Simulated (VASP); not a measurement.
# CuF (P4/mmm) in VASP: reference runs

Aim: a first look at CuF with PBE, on the cell as given.

Program: VASP 6.6.1. These are calculated values, not measurements. Logs are shortened: lines on timing, memory, paths and dates and some standing lists are left out, and cuts for length are marked.

### 1 Starting point

It takes space group P4/mmm (No. 123, tetragonal). The conventional cell has a = 2.471 Å, b = 2.471 Å, c = 3.417 Å, α = 90.00°, β = 90.00°, γ = 90.00°. Cu (site symmetry 4/mmm) has 8 F at 2.44 Å and 4 Cu at 2.47 Å as nearest neighbours. F (site symmetry 4/mmm) has 8 Cu at 2.44 Å and 4 F at 2.47 Å as nearest neighbours.

The cell was built by a generator and needn't be a form met in nature.

### 2 Single point, PBE

File INCAR:

```
ALGO = Normal ; EDIFF = 1E-7
ENCUT = 520 ; GGA = PE
ISIF = 2 ; ISMEAR = -1
LASPH = True ; LCHARG = False
LREAL = False ; LWAVE = False
NBANDS = 16 ; NELM = 100
PREC = Accurate ; SIGMA = 0.05
```

File KPOINTS:

```
k-points
0
Gamma
  11 11 8
```

File POSCAR:

```
CuF
1.0
    2.4710065500      0.0000000000      0.0000000000
    0.0000000000      2.4710065500      0.0000000000
    0.0000000000      0.0000000000      3.4165013900
Cu F
1 1
Direct
    0.0000000000      0.0000000000      0.0000000000
    0.5000000000      0.5000000000      0.5000000000
```

Potentials or basis: VASP PAW PBE potentials, release 64 (Cu, F).

Command:

```console
> cat potpaw_PBE.64/Cu/POTCAR potpaw_PBE.64/F/POTCAR > POTCAR
> mpirun -np 1 vasp_std > vasp.out
```

OUTCAR:

```text
EDIFF = 1E-7
   ENCUT = 520
   GGA = PE
   ISIF = 2
   ISMEAR = -1
   LASPH = True
   LREAL = False
   NELM = 100
   PREC = Accurate

 ion  position               nearest neighbor table
   1  0.000  0.000  0.000-
   2  0.500  0.500  0.500-

  LATTYP: Found a simple tetragonal cell.
 ALAT       =     2.4710065500
 C/A-ratio  =     1.3826355054

  Lattice vectors:

 A1 = (   2.4710065500,   0.0000000000,   0.0000000000)
 A2 = (   0.0000000000,   2.4710065500,   0.0000000000)
 A3 = (   0.0000000000,   0.0000000000,   3.4165013900)

Analysis of symmetry for initial positions (statically):
=====================================================================
 Subroutine PRICEL returns:
 Original cell was already a primitive cell.

 Routine SETGRP: Setting up the symmetry group for a
 simple tetragonal supercell.

 Subroutine GETGRP returns: Found 16 space group operations
 (whereof 16 operations were pure point group operations)
 out of a pool of 16 trial point group operations.

The static configuration has the point symmetry D_4h.

Analysis of symmetry for dynamics (positions and initial velocities):
=====================================================================
 Subroutine PRICEL returns:
 Original cell was already a primitive cell.

 Routine SETGRP: Setting up the symmetry group for a
 simple tetragonal supercell.

 Subroutine GETGRP returns: Found 16 space group operations
 (whereof 16 operations were pure point group operations)
 out of a pool of 16 trial point group operations.

The dynamic configuration has the point symmetry D_4h.

 Subroutine INISYM returns: Found 16 space group operations
 (whereof 16 operations are pure point group operations),
 and found     1 'primitive' translations

----------------------------------------------------------------------------------------

                                     Primitive cell

  volume of cell :      20.8607

  direct lattice vectors                    reciprocal lattice vectors
     2.471006550  0.000000000  0.000000000     0.404693383  0.000000000  0.000000000
     0.000000000  2.471006550  0.000000000     0.000000000  0.404693383  0.000000000
     0.000000000  0.000000000  3.416501390     0.000000000  0.000000000  0.292697086

  length of vectors
     2.471006550  2.471006550  3.416501390     0.404693383  0.404693383  0.292697086

  position of ions in fractional coordinates (direct lattice)
     0.000000000  0.000000000  0.000000000
     0.500000000  0.500000000  0.500000000

  ion indices of the primitive-cell ions
   primitive index   ion index
                 1           1
                 2           2

----------------------------------------------------------------------------------------

 KPOINTS: k-points

Automatic generation of k-mesh.
 Grid dimensions read from file:
 generate k-points for:   11   11    8

 Generating k-lattice:

  Cartesian coordinates                     Fractional coordinates (reciprocal lattice)
     0.036790308  0.000000000  0.000000000     0.090909091  0.000000000  0.000000000
     0.000000000  0.036790308  0.000000000     0.000000000  0.090909091  0.000000000
     0.000000000  0.000000000  0.036587136     0.000000000  0.000000000  0.125000000

  Length of vectors
     0.036790308  0.036790308  0.036587136

  Shift w.r.t. Gamma in fractional coordinates (k-lattice)
     0.000000000  0.000000000  0.000000000

 Subroutine IBZKPT returns following result:
 ===========================================

 Found    105 irreducible k-points:

 Following reciprocal coordinates:
            Coordinates               Weight
  0.000000  0.000000  0.000000      1.000000
  0.090909  0.000000  0.000000      4.000000
  0.181818  0.000000  0.000000      4.000000
  0.272727  0.000000  0.000000      4.000000
  0.363636  0.000000  0.000000      4.000000
  0.454545  0.000000  0.000000      4.000000
[... 16 lines left out ...]
  0.090909  0.000000  0.125000      8.000000
  0.181818  0.000000  0.125000      8.000000
 [... further k-points ...]
   k-points           NKPTS =    105   k-points in BZ     NKDIM =    105   number of bands    NBANDS=     16
   number of dos      NEDOS =    301   number of ions     NIONS =      2
   total plane-waves  NPLWV =   9072
   dimension x,y,z NGX =    18 NGY =   18 NGZ =   28
   dimension x,y,z NGXF=    36 NGYF=   36 NGZF=   56
   ions per type =               1   1
   NGX,Y,Z   is equivalent  to a cutoff of  12.11, 12.11, 13.62 a.u.
   NGXF,Y,Z  is equivalent  to a cutoff of  24.22, 24.22, 27.25 a.u.
 SYSTEM =  unknown system
   PREC   = accura    normal or accurate (medium, high low for compatibility)
   ISTART =      0    job   : 0-new  1-cont  2-samecut
   ICHARG =      2    charge: 1-file 2-atom 10-const
   ISPIN  =      1    spin polarized calculation?
   LNONCOLLINEAR =      F non collinear calculations
   LSORBIT =      F    spin-orbit coupling
   LASPH  =      T    aspherical Exc in radial PAW
   ENCUT  =  520.0 eV  38.22 Ry    6.18 a.u.   4.59  4.59  6.35*2*pi/ulx,y,z
   NELM   =    100;   NELMIN=  2; NELMDL= -5     # of ELM steps
   EDIFF  = 0.1E-06   stopping-criterion for ELM
   LREAL  =      F    real-space projection
   EDIFFG = 0.1E-05   stopping-criterion for IOM
   NSW    =      0    number of steps for IOM
   IBRION =     -1    ionic relax: 0-MD 1-quasi-New 2-CG
   NFREE  =      0    steps in history (QN), initial steepest desc. (CG)
   ISIF   =      2    stress and relaxation
   ISYM   =      2    0-nonsym 1-usesym 2-fastsym
   POTIM  = 0.5000    time-step for ionic-motion
   TEBEG  =    0.0;   TEEND  =   0.0 temperature during run
   PSTRESS=    0.0 pullay stress
   NELECT =      18.0000    total number of electrons
   NUPDOWN=      -1.0000    fix difference up-down
   EMIN   =  10.00;   EMAX   =-10.00  energy-range for DOS
   EFERMI =   0.00;   METHOD = LEGACY
   ISMEAR =    -1;   SIGMA  =   0.05  broadening in eV -4-tet -1-fermi 0-gaus
   EFERMI_NEDOS =   21; number of points for ismear=-14 and -15
   IALGO  =     38    algorithm
   IMIX   =      4    mixing-type and parameters
     AMIX     =   0.40;   BMIX     =  1.00
     AMIX_MAG =   1.60;   BMIX_MAG =  1.00
  volume/ion in A,a.u.               =      10.43        70.39
  Fermi-wavevector in a.u.,A,eV,Ry     =   1.558556  2.945245 33.049887  2.429098
  Thomas-Fermi vector in A             =   2.662044
   LORBIT       =      0    0 simple, 1 ext, 2 COOP (PROOUT), +10 PAW based schemes
   GGA     = PE    functional components
   LHFCALC =     F    Hartree Fock is set to
   AEXX    =    0.0000 exact exchange contribution
   IVDW    =     0    specifies the selected vdW correction
   LEPSILON=     F    determine dielectric tensor
   LRPA    =     F    only Hartree local field effects (RPA)
 non-spin polarized calculation
  energy-cutoff  :      520.00
  volume of cell :       20.86
 maximum number of plane-waves:       584
   NGX =  9   NGY =  9   NGZ = 13

 number of electron      17.9999968 magnetization

 Free energy of the ion-electron system (eV)
  ---------------------------------------------------
  ext. energy  EPLUGINS =         0.00000000
  ---------------------------------------------------
  free energy    TOTEN  =        -6.76058567 eV

  energy without entropy =       -6.75679521  energy(sigma->0) =       -6.75869044

 E-fermi :   4.3809     XC(G=0): -11.7841

 val. band max:        4.3772050200   @ k =   0.4545   0.4545   0.3750
 cond. band min:       4.3866643810   @ k =   0.4545   0.4545   0.2500
 fundamental gap:      0.0094593609
 Fermi energy:         4.3809498928

 k-point     1 :       0.0000    0.0000    0.0000
  band No.  band energies     occupation
      1     -18.8977      2.00000
      2      -0.7105      2.00000
      3       0.7271      2.00000
      4       1.7629      2.00000
      5       1.7883      2.00000
      6       1.7883      2.00000
[... 8 lines left out ...]
     15      24.8965      0.00000
     16      33.2913      0.00000

 k-point     2 :       0.0909    0.0000    0.0000
  band No.  band energies     occupation
      1     -18.8451      2.00000
      2      -0.6967      2.00000
      3       0.6747      2.00000
      4       1.4250      2.00000
      5       1.7976      2.00000
      6       1.9305      2.00000
[... 8 lines left out ...]
     15      26.3973      0.00000
     16      31.3785      0.00000

 k-point     3 :       0.1818    0.0000    0.0000
  band No.  band energies     occupation
      1     -18.7000      2.00000
      2      -0.6630      2.00000
      3      -0.0807      2.00000
      4       1.6382      2.00000
      5       1.8192      2.00000
      6       2.1877      2.00000
[... 8 lines left out ...]
     15      27.6780      0.00000
     16      29.1904      0.00000

 k-point     4 :       0.2727    0.0000    0.0000
  band No.  band energies     occupation
      1     -18.5020      2.00000
      2      -1.0655      2.00000
      3      -0.6266      2.00000
      4       1.8382      2.00000
      5       1.9235      2.00000
      6       2.8786      2.00000
[... 8 lines left out ...]
     15      27.5711      0.00000
     16      27.8255      0.00000

 k-point     5 :       0.3636    0.0000    0.0000
  band No.  band energies     occupation
      1     -18.3111      2.00000
      2      -1.8723      2.00000
      3      -0.6013      2.00000
      4       1.8450      2.00000
      5       2.0731      2.00000
      6       3.6923      2.00000
[... 8 lines left out ...]
     15      26.5826      0.00000
     16      27.2241      0.00000

 k-point     6 :       0.4545    0.0000    0.0000
  band No.  band energies     occupation
      1     -18.1927      2.00000
      2      -2.3220      2.00000
      3      -0.5901      2.00000
      4       1.8436      2.00000
      5       2.1490      2.00000
      6       3.6564      2.00000
[... 8 lines left out ...]
     15      26.1396      0.00000
     16      27.7063      0.00000
[... 267 lines left out ...]
 k-point    21 :       0.4545    0.4545    0.0000
  band No.  band energies     occupation
      1     -17.6448      2.00000
      2      -0.7836      2.00000
      3      -0.7212      2.00000
      4       0.6544      2.00000
      5       1.9091      2.00000
      6       2.9333      2.00000
[... 8 lines left out ...]
     15      24.5019      0.00000
     16      25.5266      0.00000

 k-point    22 :       0.0000    0.0000    0.1250
  band No.  band energies     occupation
      1     -18.8789      2.00000
      2      -1.4757      2.00000
      3       1.4573      2.00000
      4       1.7433      2.00000
      5       1.7433      2.00000
      6       1.7676      2.00000
[... 8 lines left out ...]
     15      24.7436      0.00000
     16      31.6383      0.00000

 k-point    23 :       0.0909    0.0000    0.1250
  band No.  band energies     occupation
      1     -18.8268      2.00000
      2      -1.4072      2.00000
      3       1.1269      2.00000
      4       1.6488      2.00000
      5       1.7589      2.00000
      6       1.9224      2.00000
[... 8 lines left out ...]
     15      26.2062      0.00000
     16      30.8510      0.00000

 k-point    24 :       0.1818    0.0000    0.1250
  band No.  band energies     occupation
      1     -18.6844      2.00000
      2      -1.2517      2.00000
      3       0.1935      2.00000
      4       1.7978      2.00000
      5       1.8419      2.00000
      6       2.2637      2.00000
[... 8 lines left out ...]
     15      26.9686      0.00000
     16      29.6999      0.00000

 [... further k-points ...]
[... 5 lines left out ...]
  --------------------------------------------------------------------------------------
  -------------------------------------------------------------------------------------
  Total        1.5655889      1.5655889     -1.4599420      0.0000000      0.0000000     -0.0000000
  in kB      120.2427535    120.2427535   -112.1287007      0.0000000      0.0000000     -0.0000000
  external PRESSURE =      42.7856021 kB  Pullay stress =       0.0000000 kB

 VOLUME and BASIS-vectors are now :
 -----------------------------------------------------------------------------
  energy-cutoff  :      520.00
  volume of cell :       20.86
      direct lattice vectors                 reciprocal lattice vectors
     2.471006550  0.000000000  0.000000000     0.404693383  0.000000000  0.000000000
     0.000000000  2.471006550  0.000000000     0.000000000  0.404693383  0.000000000
     0.000000000  0.000000000  3.416501390     0.000000000  0.000000000  0.292697086

 POSITION                                       TOTAL-FORCE (eV/Angst)
 -----------------------------------------------------------------------------------
      0.00000      0.00000      0.00000         0.000000      0.000000      0.000000
      1.23550      1.23550      1.70825         0.000000      0.000000      0.000000
 -----------------------------------------------------------------------------------
    total drift:                                0.000000     -0.000000     -0.000000

  FREE ENERGIE OF THE ION-ELECTRON SYSTEM (eV)
  ---------------------------------------------------
  free  energy   TOTEN  =        -6.7605856695 eV

  energy  without entropy=       -6.7567952071  energy(sigma->0) =       -6.75869044
```

Wall time 36 s (1 thread of Intel Xeon Platinum 8259CL at 2.50GHz (Skylake/Cascade Lake), shared host); peak memory 0.15 GiB.

What came out:

- Free energy: -6.7606 eV
- Pressure: 4.3 GPa
- Band gap on the k mesh: none (metal or under the smearing width)

Caveat: the run has no spin polarisation; semilocal functionals often make such compounds metallic where correlation or magnetic order opens a gap, which also shifts bond lengths. With open d or f shells a metallic result of PBE can be an artefact of self-interaction; +U or a hybrid may open a gap.
